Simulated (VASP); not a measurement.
# N in VASP: notebook

Runs on N. Level: PBE+D3(BJ). Tasks: single point, molecular dynamics.

Program: VASP 6.6.1. These are calculated values, not measurements. Logs are shortened: lines on timing, memory, paths and dates and some standing lists are left out, and cuts for length are marked.

## (1) The cell of the first run

The cell holds a disordered packing, 24 atoms: a = 8.862 Å, b = 8.862 Å, c = 8.862 Å, α = 90.00°, β = 90.00°, γ = 90.00°.

## (2) Single point, PBE+D3(BJ)

INCAR

```
ALGO = Normal ; EDIFF = 1E-6
ENCUT = 520 ; GGA = PE
ISIF = 2 ; ISMEAR = -1
IVDW = 12 ; LASPH = T
LCHARG = F ; LREAL = Auto
LWAVE = F ; NBANDS = 78
NELM = 80 ; PREC = Accurate
SIGMA = 0.05
```

KPOINTS

```
k-points
0
Gamma
  1 1 1
```

POSCAR

```
N
1.0
    8.8620950000      0.0000000000      0.0000000000
    0.0000000000      8.8620950000      0.0000000000
    0.0000000000      0.0000000000      8.8620950000
N
24
Direct
    0.2976384252      0.4478060775      0.3146208656
    0.2325635191      0.3934058482      0.2242246331
   -0.2272826008      0.9048199100      0.2549058659
   -0.1819885704      0.7924537031      0.2311530174
    0.7312153616      0.4915090619      0.3950871662
    0.6979839417      0.5912823097      0.4549375740
    0.1047607817      0.7558934992      0.5616956261
    0.1371459006      0.8761472316      0.5632189680
    0.6953209145      0.8424531671      0.8550799783
    0.7916074021      0.8118057863      0.7898132439
    0.3891292070      0.8616811262      0.2751945223
    0.4427282714      0.7571911608      0.2507082129
    0.7215900981      0.2762552196      0.7697841199
    0.8442134732      0.2710871414      0.7656316029
    0.8748270020      0.5396015276      1.0909609974
    0.9301863724      0.4709044532      1.0009484213
    0.5746948097      0.2310853133      0.1800815721
    0.5667621482      0.3000644881      0.0761219554
    0.4698324719     -0.0665756799      0.6350868502
    0.5784862383     -0.0351158501      0.5792986873
    0.3980435777      0.4904257966      0.7204955487
    0.5201478883      0.5019242064      0.6956368669
    0.1099062919      0.8580025378      0.8513111177
    0.1596687916      0.9056436430      0.9579224777
```

Potentials or basis: VASP PAW PBE potentials, release 64 (N).

Command:

```bash
$ cat potpaw_PBE.64/N/POTCAR > POTCAR
$ mpirun -np 1 vasp_gam > vasp.out
```

OUTCAR:

```text
EDIFF = 1E-6
   ENCUT = 520
   GGA = PE
   ISIF = 2
   ISMEAR = -1
   IVDW = 12
   LASPH = T
   LREAL = Auto
   NELM = 80
   PREC = Accurate
 IVDW          = 12

 ion  position               nearest neighbor table
   1  0.298  0.448  0.315-   2 1.10
   2  0.233  0.393  0.224-   1 1.10
   3  0.773  0.905  0.255-   4 1.09
   4  0.818  0.792  0.231-   3 1.09
   5  0.731  0.492  0.395-   6 1.07
   6  0.698  0.591  0.455-   5 1.07
[... 16 lines left out ...]
  23  0.110  0.858  0.851-  24 1.12
  24  0.160  0.906  0.958-  23 1.12

  LATTYP: Found a simple cubic cell.
 ALAT       =     8.8620950000

  Lattice vectors:

 A1 = (   8.8620950000,   0.0000000000,   0.0000000000)
 A2 = (   0.0000000000,   8.8620950000,   0.0000000000)
 A3 = (   0.0000000000,   0.0000000000,   8.8620950000)

Analysis of symmetry for initial positions (statically):
=====================================================================
 Subroutine PRICEL returns:
 Original cell was already a primitive cell.

 Routine SETGRP: Setting up the symmetry group for a
 simple cubic supercell.

 Subroutine GETGRP returns: Found  1 space group operations
 (whereof  1 operations were pure point group operations)
 out of a pool of 48 trial point group operations.

The static configuration has the point symmetry C_1 .

Analysis of symmetry for dynamics (positions and initial velocities):
=====================================================================
 Subroutine PRICEL returns:
 Original cell was already a primitive cell.

 Routine SETGRP: Setting up the symmetry group for a
 simple cubic supercell.

 Subroutine GETGRP returns: Found  1 space group operations
 (whereof  1 operations were pure point group operations)
 out of a pool of 48 trial point group operations.

The dynamic configuration has the point symmetry C_1 .

 Subroutine INISYM returns: Found  1 space group operations
 (whereof  1 operations are pure point group operations),
 and found     1 'primitive' translations

----------------------------------------------------------------------------------------

                                     Primitive cell

  volume of cell :     695.9999

  direct lattice vectors                    reciprocal lattice vectors
     8.862095000  0.000000000  0.000000000     0.112840135  0.000000000  0.000000000
     0.000000000  8.862095000  0.000000000     0.000000000  0.112840135  0.000000000
     0.000000000  0.000000000  8.862095000     0.000000000  0.000000000  0.112840135

  length of vectors
     8.862095000  8.862095000  8.862095000     0.112840135  0.112840135  0.112840135

  position of ions in fractional coordinates (direct lattice)
     0.297638425  0.447806077  0.314620866
     0.232563519  0.393405848  0.224224633
     0.772717399  0.904819910  0.254905866
     0.818011430  0.792453703  0.231153017
     0.731215362  0.491509062  0.395087166
     0.697983942  0.591282310  0.454937574
[... 16 lines left out ...]
     0.109906292  0.858002538  0.851311118
     0.159668792  0.905643643  0.957922478

  ion indices of the primitive-cell ions
   primitive index   ion index
                 1           1
                 2           2
                 3           3
                 4           4
                 5           5
                 6           6
[... 16 lines left out ...]
                23          23
                24          24

----------------------------------------------------------------------------------------

 KPOINTS: k-points

Automatic generation of k-mesh.
 Grid dimensions read from file:
 generate k-points for:    1    1    1

 Generating k-lattice:

  Cartesian coordinates                     Fractional coordinates (reciprocal lattice)
     0.112840135  0.000000000  0.000000000     1.000000000  0.000000000  0.000000000
     0.000000000  0.112840135  0.000000000     0.000000000  1.000000000  0.000000000
     0.000000000  0.000000000  0.112840135     0.000000000  0.000000000  1.000000000

  Length of vectors
     0.112840135  0.112840135  0.112840135

  Shift w.r.t. Gamma in fractional coordinates (k-lattice)
     0.000000000  0.000000000  0.000000000

 Subroutine IBZKPT returns following result:
 ===========================================

 Found      1 irreducible k-points:

 Following reciprocal coordinates:
            Coordinates               Weight
  0.000000  0.000000  0.000000      1.000000
   k-points           NKPTS =      1   k-points in BZ     NKDIM =      1   number of bands    NBANDS=     78
   number of dos      NEDOS =    301   number of ions     NIONS =     24
   total plane-waves  NPLWV = 343000
   dimension x,y,z NGX =    70 NGY =   70 NGZ =   70
   dimension x,y,z NGXF=   140 NGYF=  140 NGZF=  140
   ions per type =              24
   NGX,Y,Z   is equivalent  to a cutoff of  13.13, 13.13, 13.13 a.u.
   NGXF,Y,Z  is equivalent  to a cutoff of  26.26, 26.26, 26.26 a.u.
 SYSTEM =  unknown system
   PREC   = accura    normal or accurate (medium, high low for compatibility)
   ISTART =      0    job   : 0-new  1-cont  2-samecut
   ICHARG =      2    charge: 1-file 2-atom 10-const
   ISPIN  =      1    spin polarized calculation?
   LNONCOLLINEAR =      F non collinear calculations
   LSORBIT =      F    spin-orbit coupling
   LASPH  =      T    aspherical Exc in radial PAW
   ENCUT  =  520.0 eV  38.22 Ry    6.18 a.u.  16.48 16.48 16.48*2*pi/ulx,y,z
   NELM   =     80;   NELMIN=  2; NELMDL= -5     # of ELM steps
   EDIFF  = 0.1E-05   stopping-criterion for ELM
   LREAL  =      T    real-space projection
   EDIFFG = 0.1E-04   stopping-criterion for IOM
   NSW    =      0    number of steps for IOM
   IBRION =     -1    ionic relax: 0-MD 1-quasi-New 2-CG
   NFREE  =      0    steps in history (QN), initial steepest desc. (CG)
   ISIF   =      2    stress and relaxation
   ISYM   =      2    0-nonsym 1-usesym 2-fastsym
   POTIM  = 0.5000    time-step for ionic-motion
   TEBEG  =    0.0;   TEEND  =   0.0 temperature during run
   PSTRESS=    0.0 pullay stress
   NELECT =     120.0000    total number of electrons
   NUPDOWN=      -1.0000    fix difference up-down
   EMIN   =  10.00;   EMAX   =-10.00  energy-range for DOS
   EFERMI =   0.00;   METHOD = LEGACY
   ISMEAR =    -1;   SIGMA  =   0.05  broadening in eV -4-tet -1-fermi 0-gaus
   EFERMI_NEDOS =   21; number of points for ismear=-14 and -15
   IALGO  =     38    algorithm
   IMIX   =      4    mixing-type and parameters
     AMIX     =   0.40;   BMIX     =  1.00
     AMIX_MAG =   1.60;   BMIX_MAG =  1.00
  volume/ion in A,a.u.               =      29.00       195.70
  Fermi-wavevector in a.u.,A,eV,Ry     =   0.911169  1.721859 11.295946  0.830229
  Thomas-Fermi vector in A             =   2.035417
   LORBIT       =      0    0 simple, 1 ext, 2 COOP (PROOUT), +10 PAW based schemes
   GGA     = PE    functional components
   LHFCALC =     F    Hartree Fock is set to
   AEXX    =    0.0000 exact exchange contribution
   IVDW    =    12    specifies the selected vdW correction
   LEPSILON=     F    determine dielectric tensor
   LRPA    =     F    only Hartree local field effects (RPA)
 non-spin polarized calculation
  energy-cutoff  :      520.00
  volume of cell :      696.00
 maximum number of plane-waves:      9403
 NGX is ok and might be reduce to    70
   NGX = 33   NGY = 33   NGZ = 33

 number of electron     120.0000005 magnetization

 Free energy of the ion-electron system (eV)
  ---------------------------------------------------
  ext. energy  EPLUGINS =         0.00000000
  ---------------------------------------------------
  free energy    TOTEN  =      -198.32798125 eV

  energy without entropy =     -198.32798125  energy(sigma->0) =     -198.32798125

 E-fermi :  -5.5829     XC(G=0):  -5.4411

 val. band max:       -6.8242789081   @ k =   0.0000   0.0000   0.0000
 cond. band min:       0.0740441770   @ k =   0.0000   0.0000   0.0000
 fundamental gap:      6.8983230851
 Fermi energy:        -5.5828790394

 k-point     1 :       0.0000    0.0000    0.0000
  band No.  band energies     occupation
      1     -26.3907      2.00000
      2     -26.3508      2.00000
      3     -26.0536      2.00000
      4     -25.8230      2.00000
      5     -25.7680      2.00000
      6     -25.7652      2.00000
[... 64 lines left out ...]
     71       0.6599      0.00000
     72       0.7501      0.00000
 [bands above 72 left out]

------------------------ aborting loop because EDIFF is reached ----------------------------------------

 Edisp (eV)   -1.04447

 E8    (eV) :    -0.2529

  FORCE on cell =-STRESS in cart. coord.  units (eV):
  Direction    XX          YY          ZZ          XY          YZ          ZX
  --------------------------------------------------------------------------------------
  -------------------------------------------------------------------------------------
  Total      14.94496    19.05973     8.87582    -8.35382     6.85863    -5.43796
  in kB      34.40298    43.87509    20.43195   -19.23032    15.78841   -12.51808
  external pressure =       32.90 kB  Pullay stress =        0.00 kB

 VOLUME and BASIS-vectors are now :
 -----------------------------------------------------------------------------
  energy-cutoff  :      520.00
  volume of cell :      696.00
      direct lattice vectors                 reciprocal lattice vectors
     8.862095000  0.000000000  0.000000000     0.112840135  0.000000000  0.000000000
     0.000000000  8.862095000  0.000000000     0.000000000  0.112840135  0.000000000
     0.000000000  0.000000000  8.862095000     0.000000000  0.000000000  0.112840135

 POSITION                                       TOTAL-FORCE (eV/Angst)
 -----------------------------------------------------------------------------------
      2.63770      3.96850      2.78820         1.168549      0.989830      1.740690
      2.06100      3.48640      1.98710        -1.249835     -1.007912     -1.673650
      6.84789      8.01860      2.25900        -1.130718      2.925423      0.540498
      7.24930      7.02280      2.04850         1.210141     -2.198887     -0.362109
      6.48010      4.35580      3.50130         1.961866     -5.982543     -3.440683
      6.18560      5.24000      4.03170        -1.873321      5.895213      3.452205
[... 16 lines left out ...]
      0.97400      7.60370      7.54440         0.677257      0.679469      2.210851
      1.41500      8.02590      8.48920        -0.586487     -0.574618     -1.342412
 -----------------------------------------------------------------------------------
    total drift:                               -0.000342      0.002271     -0.000458

  FREE ENERGIE OF THE ION-ELECTRON SYSTEM (eV)
  ---------------------------------------------------
  free  energy   TOTEN  =      -199.3724511347 eV

  energy  without entropy=     -199.3724511346  energy(sigma->0) =     -199.37245113
```

Wall time 2.7 min (1 thread of AMD EPYC 7R43 (Zen 3), shared host); peak memory 0.58 GiB.

Results:

```
Free energy                : -199.3725 eV
Pressure                   : 3.3 GPa
Largest force              : 9.155 eV/Å
Dispersion energy per atom : -0.044 eV
```

Forces on the atoms (eV/Å):
```
N    1.169  0.990  1.741
N   -1.250 -1.008 -1.674
N   -1.131  2.925  0.540
N    1.210 -2.199 -0.362
N    1.962 -5.983 -3.441
N   -1.873  5.895  3.452
N   -0.345 -1.403 -0.408
N    0.309  1.289 -0.460
N   -6.643  2.078  4.838
N    6.740 -2.258 -4.561
N   -4.119  7.967  1.837
N    4.052 -7.924 -1.929
N   -4.017 -0.060  0.106
N    4.131 -0.280 -0.284
N    0.265 -0.820 -0.661
N   -0.078  0.420  0.437
N    0.053 -0.488  0.651
N   -0.054  0.445 -0.626
N    0.602  0.241 -0.399
N   -0.773 -0.059  0.174
N   -0.671 -0.051  0.125
N    0.372  0.179  0.035
N    0.677  0.679  2.211
N   -0.586 -0.575 -1.342
```

Caveat: the k points lie up to 0.71 Å⁻¹ apart; the standard files for N, O and F lose accuracy on very short bonds; the atoms stand as in a frame of molecular dynamics.

## (3) Single point, PBE+D3(BJ)

INCAR

```
PREC = Accurate ; ENCUT = 520
EDIFF = 1E-6 ; ISMEAR = -1
SIGMA = 0.05 ; LREAL = Auto
LASPH = True ; NELM = 80
ALGO = Normal ; ISIF = 2
LWAVE = False ; LCHARG = False
GGA = PE ; IVDW = 12
NBANDS = 78
```

KPOINTS

```
regular mesh
0
Gamma
  1 1 1
```

POSCAR

```
N
1.0
    8.8620950000      0.0000000000      0.0000000000
    0.0000000000      8.8620950000      0.0000000000
    0.0000000000      0.0000000000      8.8620950000
N
24
Direct
    0.3262321155      0.4792320552      0.3295383315
    0.2144301094      0.4233649041      0.3164263078
   -0.2081449138      0.8861335835      0.2396837317
   -0.1113957817      0.9107440171      0.3141695051
    0.8075517132      0.5665251839      0.4460570554
    0.6943053533      0.5248984580      0.4295936796
    0.1624220909      0.7924988392      0.5077129054
    0.1561933155      0.9164875800      0.4772799208
    0.7231360079      0.7039757529      0.8500360242
    0.7805603528      0.8083190261      0.8216115941
    0.4101513243      0.8346559138      0.2496813677
    0.5087961707      0.7656767390      0.2331502878
    0.8461543236      0.2578509935      0.8003299446
    0.9590395950      0.2635719883      0.7491343751
    0.9047409219      0.5292202352      1.0385354705
    1.0277930896      0.5465863320      1.0125596713
    0.5957282110      0.3401678723      0.1356225588
    0.5123506349      0.2674875410      0.0805001526
    0.4878304735      0.0175579251      0.5709146652
    0.4753277865      0.0978775335      0.4739624208
    0.4063034756      0.3543857293      0.6493724114
    0.3485180423      0.4242112051      0.7342507612
    0.2505502367      0.8153941026      0.9150770783
    0.1890749309      0.9002950205      0.9854216187
```

Potentials or basis: VASP PAW PBE potentials, release 64 (N).

Command:

```bash
$ cat potpaw_PBE.64/N/POTCAR > POTCAR
$ mpirun -np 1 vasp_gam > vasp.out
```

It took 3 min on 1 thread of AMD EPYC 7R43 (Zen 3), shared host; peak memory 0.59 GiB.

Results (log left out):

| Quantity | Value |
| --- | --- |
| Free energy | -200.0731 eV |
| Pressure | 1.7 GPa |
| Largest force | 6.227 eV/Å |
| Dispersion energy per atom | -0.041 eV |

Forces in eV/Å, atoms in the order of the input:
```
N   -0.203 -0.062 -0.005
N    0.066  0.033  0.008
N   -0.880 -0.122 -0.973
N    0.895  0.327  0.768
N    5.464  1.986  0.793
N   -5.419 -2.027 -0.709
N   -0.127  2.671 -0.588
N    0.238 -2.724  0.848
N   -2.353 -3.913  0.953
N    2.199  4.061 -1.109
N   -5.034  3.580  0.786
N    4.903 -3.709 -0.894
N   -1.971 -0.134  0.851
N    1.955  0.072 -0.910
N    1.792  0.164 -0.196
N   -1.641 -0.270  0.397
N    1.965  1.643  1.251
N   -1.939 -1.715 -1.320
N   -0.054  0.752 -0.925
N    0.218 -0.896  0.867
N    0.917 -0.919 -1.209
N   -0.958  1.144  1.418
N   -0.383  0.598  0.410
N    0.349 -0.538 -0.511
```

Stress tensor (GPa, compression positive):
```
3.42 0.53 0.17
0.53 1.11 0.67
0.17 0.67 0.47
```

Levels at points of the mesh, in eV from the Fermi level:
```
           k point  band 58  band 59  band 60  band 61  band 62  band 63
(0.00, 0.00, 0.00)    -1.40    -1.36    -1.26     5.92     5.93     6.02
```

Caveat: the k points lie up to 0.71 Å⁻¹ apart; the standard files for N, O and F lose accuracy on very short bonds; the atoms stand as in a frame of molecular dynamics.

## (4) Single point, PBE+D3(BJ)

INCAR

```
SYSTEM = N
PREC     = Accurate       ! precision mode
ENCUT    = 520            ! plane-wave cutoff, eV
EDIFF    = 1E-7           ! SCF threshold, eV
ISMEAR   = -1             ! smearing method
SIGMA    = 0.05           ! smearing width, eV
LREAL    = Auto         
LASPH    = .True.         ! aspherical terms in the spheres
NELM     = 80             ! most SCF steps
ALGO     = Normal         ! electronic algorithm
ISIF     = 2              ! what is computed and relaxed
LWAVE    = .False.        ! write WAVECAR
LCHARG   = .False.        ! write CHGCAR
GGA      = PE             ! functional
IVDW     = 12             ! dispersion correction
NBANDS   = 78             ! bands
```

KPOINTS

```
regular mesh
0
Gamma
  1 1 1
  0 0 0
```

POSCAR

```
N
1.0
    8.8620950000      0.0000000000      0.0000000000
    0.0000000000      8.8620950000      0.0000000000
    0.0000000000      0.0000000000      8.8620950000
N
24
Direct
    0.2322475667      0.4414757459      0.3565522599
    0.2058316910      0.4446239856      0.4787129906
   -0.1243498292      0.9262482517      0.2113270056
   -0.1887928306      0.9560380474      0.3164488758
    0.7325017391      0.5735889764      0.4547683138
    0.8538725888      0.5528489595      0.4306092408
    0.1731419038      0.8797806839      0.4246964177
    0.1886799905      0.9439077329      0.5325715872
    0.7011434655      0.6746260337      0.7727405314
    0.6572599368      0.7756405229      0.7175278532
    0.5016759581      0.8724799272      0.2302277283
    0.5049596061      0.7532981761      0.2029994036
    0.8607896891      0.2825404151      0.8059945194
    0.9148175460      0.2141480090      0.7147519858
    1.1086091946      0.5498812640      1.0929921198
    1.0487136507      0.5622711108      0.9830068398
    0.5946336617      0.3448620219      0.0270252124
    0.4924230670      0.2830707637      0.0701639962
    0.5476131772      0.0970312325      0.4147439178
    0.4755421827      0.1895714275      0.3696304316
    0.3706008568      0.3518581103      0.7906821130
    0.2558198710      0.3145757296      0.8248952420
    0.3252391224      0.8047081418      0.8534550803
    0.2137192165      0.8643215854      0.8589052589
```

Command:

```bash
$ cat potpaw_PBE.64/N/POTCAR > POTCAR
$ mpirun -np 1 vasp_gam > vasp.out
```

Wall time 2.9 min (1 thread of AMD EPYC 7R43 (Zen 3), shared host); peak memory 0.56 GiB.

The run converged. Its results:

| Property | Result |
| --- | --- |
| Free energy | -200.0682 eV |
| Pressure | 0.5 GPa |
| Largest force | 5.035 eV/Å |
| Dispersion energy per atom | -0.041 eV |

Forces in eV/Å, atoms in the order of the input:
```
N    0.340 -0.146 -0.533
N   -0.223  0.085  0.759
N   -0.790  0.387  1.237
N    1.116 -0.447 -1.323
N   -0.152 -0.074 -0.124
N    0.156 -0.030 -0.059
N    0.145  0.530  0.956
N   -0.139 -0.506 -1.039
N    1.230 -2.819  1.660
N   -1.229  2.914 -1.490
N   -0.314  4.446  0.721
N    0.119 -4.915 -1.087
N    0.362 -0.435 -0.575
N   -0.341  0.395  0.496
N   -0.312  0.197 -0.477
N    0.100 -0.043  0.259
N   -1.331 -0.804  0.822
N    1.568  0.829 -0.584
N   -0.183  0.428  0.365
N    0.082 -0.010  0.264
N   -0.022  0.080 -0.333
N   -0.175 -0.080 -0.025
N   -1.130  0.597  0.091
N    1.124 -0.579  0.018
```

Stress tensor (GPa, compression positive):
```
-0.25 -0.37  0.55
-0.37  1.51 -0.19
 0.55 -0.19  0.34
```

Levels at points of the mesh, in eV from the Fermi level:
```
           k point  band 58  band 59  band 60  band 61  band 62  band 63
(0.00, 0.00, 0.00)    -1.56    -1.34    -1.26     5.62     5.72     5.78
```

Caveat: the k points lie up to 0.71 Å⁻¹ apart; the standard files for N, O and F lose accuracy on very short bonds; the atoms stand as in a frame of molecular dynamics.

(Continued in part 2 of 2.)
